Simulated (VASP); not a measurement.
A 63-atom supercell of SiC (zinc blende) holds C vacancy in charge state -1. It is relaxed twice, with the total moment held at 1 and at 3 μB. Computed with PBE GGA, VASP's PBE PAW potentials (set 64) (plane waves; VASP 6.6.1). Settings: PREC = Normal, LREAL = Auto, ISYM = 0, NELECT = 253.0, EDIFF = 1E-5, 400 eV cut-off, 1×1×1 Γ-centred mesh, Gaussian smearing of 0.050 eV, potentials Si C.

The cell is charged, with a uniform compensating background. The supercell is sampled at Γ alone, which is coarse: total energies, pressure and levels can be off, energies of defects by several tenths of an eV.

Question: Which spin state lies lower, and by how much?

Answer: The state with 3 μB lies lower, by 0.01 eV. That is within the error of the method.

The cell is a supercell with a defect, built from SiC (zinc blende).
